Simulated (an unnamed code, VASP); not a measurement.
# Hf2NF2 in two plane-wave programs, part 2 of 3

One calculation is typed for both programs; each brings its own data sets. How far apart do they land? The cell is taken from a series of runs on this material, whose earlier steps may have relaxed, scaled, displaced or heated it; both programs get it as it stands.

VASP 6.6.1 and the unnamed code.

So far: Set-up; VASP: zone-centre phonons, PBEsol.

**2. VASP: zone-centre phonons, PBEsol (continued)**

Level of this step: PBEsol; plane waves and PAW (N, Hf_pv, F) (VASP).

From OUTCAR (step 2):

```text
ion  position               nearest neighbor table
   1  0.000  0.000  0.301-   3 2.18   2 2.18   3 2.18   2 2.18   3 2.18   2 2.18
   2  0.333  0.667  0.336-   1 2.18   1 2.18   1 2.18   4 2.28   4 2.28   4 2.28   3 2.94   3 2.94
                             3 2.94
   3  0.667  0.333  0.267-   1 2.18   1 2.18   1 2.18   5 2.28   5 2.28   5 2.28   2 2.94   2 2.94
                             2 2.94
   4  0.667  0.333  0.376-   2 2.28   2 2.28   2 2.28
   5  0.333  0.667  0.227-   3 2.28   3 2.28   3 2.28

  LATTYP: Found a hexagonal cell.
 ALAT       =     3.2203239540
 C/A-ratio  =    10.3095217979

 Subroutine GETGRP returns: Found 12 space group operations
 (whereof  6 operations were pure point group operations)

The static configuration has the point symmetry C_3v.
 The point group associated with its full space group is D_3d.

 Found     19 irreducible k-points:

   k-points           NKPTS =     19   k-points in BZ     NKDIM =     19   number of bands    NBANDS=     25

   dimension x,y,z NGX =    28 NGY =   28 NGZ =  270
   dimension x,y,z NGXF=    56 NGYF=   56 NGZF=  540

   ENCUT  =  600.0 eV  44.10 Ry    6.64 a.u.   6.43  6.43 66.31*2*pi/ulx,y,z

   NELECT =      39.0000    total number of electrons

 k-points in reciprocal lattice and weights: Automatic mesh
   0.00000000  0.00000000  0.00000000       0.007
   0.08333333  0.00000000  0.00000000       0.042
   0.16666667  0.00000000  0.00000000       0.042
   0.25000000  0.00000000  0.00000000       0.042
   0.33333333  0.00000000  0.00000000       0.042
   0.41666667  0.00000000  0.00000000       0.042
   0.50000000  0.00000000  0.00000000       0.021
   0.08333333  0.08333333  0.00000000       0.042
   0.16666667  0.08333333  0.00000000       0.083
[...]
0.33333333  0.25000000  0.00000000       0.083
   0.33333333  0.33333333  0.00000000       0.014

 average (electrostatic) potential at core
       1 -71.9286       2 -44.1972       3 -44.1972       4 -83.7710       5 -83.7710

  Total       -0.9103907     -0.9103907     -0.8876104      0.0000000      0.0000000      0.0000000
  in kB       -4.8918208     -4.8918208     -4.7694150      0.0000000      0.0000000      0.0000000
  external PRESSURE =      -4.8510189 kB  Pullay stress =       0.0000000 kB

  energy-cutoff  :      600.00
  volume of cell :      298.17
      direct lattice vectors                 reciprocal lattice vectors
     3.220323954  0.000000000  0.000000000     0.310527765  0.179283289  0.000000000
    -1.610161977  2.788882353  0.000000000     0.000000000  0.358566577  0.000000000
     0.000000000  0.000000000 33.200000000     0.000000000  0.000000000  0.030120482

 POSITION                                       TOTAL-FORCE (eV/Angst)
 -----------------------------------------------------------------------------------
      0.00000      0.00000     10.00000        -0.000000      0.000000      0.000000
     -0.00000      1.85925     11.13981        -0.000000     -0.000000     -0.008105
      1.61016      0.92963      8.86019        -0.000000      0.000000      0.008105
      1.61016      0.92963     12.46683         0.000000      0.000000     -0.148701
     -0.00000      1.85925      7.53317        -0.000000      0.000000      0.148701
 -----------------------------------------------------------------------------------
    total drift:                                0.000000      0.000000      0.000021

 Eigenvectors and eigenvalues of the dynamical matrix
 ----------------------------------------------------

   1 f  =   19.560958 THz   122.905125 2PiTHz  652.483330 cm-1    80.897586 meV
             X         Y         Z           dx          dy          dz
      0.000000  0.000000 10.000000     0.000001    0.981633    0.000000
     -0.000000  1.859255 11.139808    -0.000000   -0.134619   -0.000000
      1.610162  0.929627  8.860192    -0.000000   -0.134619    0.000000
      1.610162  0.929627 12.466826    -0.000000   -0.008695   -0.000000
     -0.000000  1.859255  7.533174    -0.000000   -0.008695    0.000000

   2 f  =   19.560958 THz   122.905125 2PiTHz  652.483330 cm-1    80.897586 meV
             X         Y         Z           dx          dy          dz
      0.000000  0.000000 10.000000     0.981633   -0.000001   -0.000000
     -0.000000  1.859255 11.139808    -0.134619    0.000000   -0.000000
      1.610162  0.929627  8.860192    -0.134619    0.000000   -0.000000
      1.610162  0.929627 12.466826    -0.008695    0.000000   -0.000000
     -0.000000  1.859255  7.533174    -0.008695    0.000000   -0.000000

   3 f  =   14.996856 THz    94.228025 2PiTHz  500.241270 cm-1    62.021985 meV
             X         Y         Z           dx          dy          dz
      0.000000  0.000000 10.000000     0.000000   -0.000000    0.966840
     -0.000000  1.859255 11.139808    -0.000000    0.000000   -0.161674
      1.610162  0.929627  8.860192    -0.000000   -0.000000   -0.161674
      1.610162  0.929627 12.466826     0.000000   -0.000000    0.080445
     -0.000000  1.859255  7.533174     0.000000    0.000000    0.080445

   4 f  =   12.032332 THz    75.601370 2PiTHz  401.355387 cm-1    49.761704 meV
             X         Y         Z           dx          dy          dz
      0.000000  0.000000 10.000000     0.000000   -0.000000   -0.000000
     -0.000000  1.859255 11.139808    -0.000000    0.000000   -0.274850
      1.610162  0.929627  8.860192    -0.000000    0.000000    0.274850
      1.610162  0.929627 12.466826     0.000000   -0.000000    0.651504
     -0.000000  1.859255  7.533174     0.000000   -0.000000   -0.651504

   5 f  =   11.578410 THz    72.749295 2PiTHz  386.214184 cm-1    47.884434 meV
             X         Y         Z           dx          dy          dz
      0.000000  0.000000 10.000000     0.000000   -0.000000   -0.176010
     -0.000000  1.859255 11.139808    -0.000000    0.000000   -0.193607
      1.610162  0.929627  8.860192    -0.000000    0.000000   -0.193607
      1.610162  0.929627 12.466826     0.000000   -0.000000    0.668600
     -0.000000  1.859255  7.533174     0.000000    0.000000    0.668600

   6 f  =    7.021001 THz    44.114252 2PiTHz  234.195396 cm-1    29.036515 meV
             X         Y         Z           dx          dy          dz
      0.000000  0.000000 10.000000     0.000002    0.046767    0.000000
     -0.000000  1.859255 11.139808     0.000008    0.213990    0.000000
      1.610162  0.929627  8.860192     0.000008    0.213990    0.000000
      1.610162  0.929627 12.466826    -0.000026   -0.673138   -0.000000
     -0.000000  1.859255  7.533174    -0.000026   -0.673138    0.000000

   7 f  =    7.021001 THz    44.114252 2PiTHz  234.195396 cm-1    29.036515 meV
             X         Y         Z           dx          dy          dz
      0.000000  0.000000 10.000000     0.046767   -0.000002    0.000000
     -0.000000  1.859255 11.139808     0.213990   -0.000008    0.000000
      1.610162  0.929627  8.860192     0.213990   -0.000008   -0.000000
      1.610162  0.929627 12.466826    -0.673138    0.000026    0.000000
     -0.000000  1.859255  7.533174    -0.673138    0.000026   -0.000000

   8 f  =    6.841250 THz    42.984843 2PiTHz  228.199546 cm-1    28.293125 meV
             X         Y         Z           dx          dy          dz
      0.000000  0.000000 10.000000    -0.000000   -0.000000   -0.000000
     -0.000000  1.859255 11.139808     0.000004   -0.210893   -0.000000
      1.610162  0.929627  8.860192    -0.000004    0.210893    0.000000
      1.610162  0.929627 12.466826    -0.000012    0.674925   -0.000000
     -0.000000  1.859255  7.533174     0.000012   -0.674925    0.000000

   9 f  =    6.841250 THz    42.984843 2PiTHz  228.199546 cm-1    28.293125 meV
             X         Y         Z           dx          dy          dz
      0.000000  0.000000 10.000000    -0.000000    0.000000    0.000000
     -0.000000  1.859255 11.139808    -0.210893   -0.000004    0.000000
      1.610162  0.929627  8.860192     0.210893    0.000004   -0.000000
      1.610162  0.929627 12.466826     0.674925    0.000012    0.000000
     -0.000000  1.859255  7.533174    -0.674925   -0.000012   -0.000000

  10 f  =    5.483354 THz    34.452927 2PiTHz  182.904988 cm-1    22.677318 meV
             X         Y         Z           dx          dy          dz
      0.000000  0.000000 10.000000    -0.000000    0.000000    0.000000
     -0.000000  1.859255 11.139808     0.000000   -0.000000    0.651504
      1.610162  0.929627  8.860192    -0.000000    0.000000   -0.651504
      1.610162  0.929627 12.466826    -0.000000    0.000000    0.274850
     -0.000000  1.859255  7.533174     0.000000   -0.000000   -0.274850

  11 f  =    3.813048 THz    23.958089 2PiTHz  127.189601 cm-1    15.769494 meV
             X         Y         Z           dx          dy          dz
      0.000000  0.000000 10.000000    -0.000000   -0.000000    0.000000
     -0.000000  1.859255 11.139808     0.000040    0.674925    0.000000
      1.610162  0.929627  8.860192    -0.000040   -0.674925    0.000000
      1.610162  0.929627 12.466826     0.000013    0.210893    0.000000
     -0.000000  1.859255  7.533174    -0.000013   -0.210893    0.000000

  12 f  =    3.813048 THz    23.958089 2PiTHz  127.189601 cm-1    15.769494 meV
             X         Y         Z           dx          dy          dz
      0.000000  0.000000 10.000000    -0.000000    0.000000    0.000000
     -0.000000  1.859255 11.139808     0.674925   -0.000040   -0.000000
      1.610162  0.929627  8.860192    -0.674925    0.000040   -0.000000
      1.610162  0.929627 12.466826     0.210893   -0.000013   -0.000000
     -0.000000  1.859255  7.533174    -0.210893    0.000013   -0.000000

  13 f/i=    0.002053 THz     0.012901 2PiTHz    0.068490 cm-1     0.008492 meV
             X         Y         Z           dx          dy          dz
      0.000000  0.000000 10.000000     0.000000    0.000000   -0.185042
     -0.000000  1.859255 11.139808     0.000000    0.000000   -0.660589
      1.610162  0.929627  8.860192     0.000000    0.000000   -0.660589
      1.610162  0.929627 12.466826     0.000000    0.000000   -0.215643
     -0.000000  1.859255  7.533174     0.000000    0.000000   -0.215643

  14 f/i=    0.008622 THz     0.054177 2PiTHz    0.287616 cm-1     0.035660 meV
             X         Y         Z           dx          dy          dz
      0.000000  0.000000 10.000000    -0.183080    0.026271    0.000000
     -0.000000  1.859255 11.139808    -0.653673    0.093797    0.000000
      1.610162  0.929627  8.860192    -0.653673    0.093797    0.000000
      1.610162  0.929627 12.466826    -0.214161    0.030731    0.000000
     -0.000000  1.859255  7.533174    -0.214161    0.030731    0.000000

  15 f/i=    0.008622 THz     0.054177 2PiTHz    0.287616 cm-1     0.035660 meV
             X         Y         Z           dx          dy          dz
      0.000000  0.000000 10.000000     0.026271    0.183080    0.000000
     -0.000000  1.859255 11.139808     0.093797    0.653673    0.000000
      1.610162  0.929627  8.860192     0.093797    0.653673    0.000000
      1.610162  0.929627 12.466826     0.030731    0.214161    0.000000
     -0.000000  1.859255  7.533174     0.030731    0.214161    0.000000

 ELASTIC MODULI CONTR FROM IONIC RELAXATION (kBar)
 Direction    XX          YY          ZZ          XY          YZ          ZX
 --------------------------------------------------------------------------------
 XX        -206.9927    -81.7884   -281.5151     -0.0000    127.9337      0.0000
 YY         -81.7884   -206.9927   -281.5151      0.0000   -127.9337     -0.0000
 ZZ        -281.5151   -281.5151   -549.7707      0.0000     -0.0000     -0.0000
 XY          -0.0000      0.0000      0.0000    -62.6022      0.0000    129.2423
 YZ         127.9337   -127.9337     -0.0000      0.0000   -268.0905     -0.0000
 ZX           0.0000     -0.0000     -0.0000    129.2423     -0.0000   -275.9252
 --------------------------------------------------------------------------------
```

(Part 2 of 3 ends here.)

[Lines on the potential files, build, host, timing and source positions are cut from VASP's logs without a mark.]

[Logs are printed without paths, hosts, clocks, repeated set-up lines and the standing remarks that a program may print on its own settings, such as how far it seeks lower states.]

[Hosts, paths, dates, database ids (printed as entryN), source tags and the programs' standing remarks are cut or masked in the printed files.]

[VASP runs that did not converge can be left out without a line of their own.]
